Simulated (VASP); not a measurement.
Data:

```
CELL_PARAMETERS angstrom
      0.00000     3.66743     3.64909
      3.66743     0.00000     3.64909
      3.66743     3.66743     0.00000
ATOMIC_POSITIONS crystal
  K  0.25000 0.25000 0.25000
  K  0.75000 0.75000 0.75000
  S  0.00000 0.00000 0.00000
```

The numbers are results of PBEsol GGA, VASP's PBE PAW potentials (set 64) (plane waves; VASP), not measurements. Run with 480 eV cut-off, 6×6×6 Γ-centred mesh, Gaussian smearing of 0.050 eV, potentials K_sv S.

### Question
What does the run give for the energy per atom (σ→0)?

### Answer

- energy per atom (σ→0) = -3.288 eV/atom

Total energies compare only between runs with the same potentials, cut-off and functional.

The compound is K2S in the antifluorite structure. This cell was strained or had an atom moved on purpose.
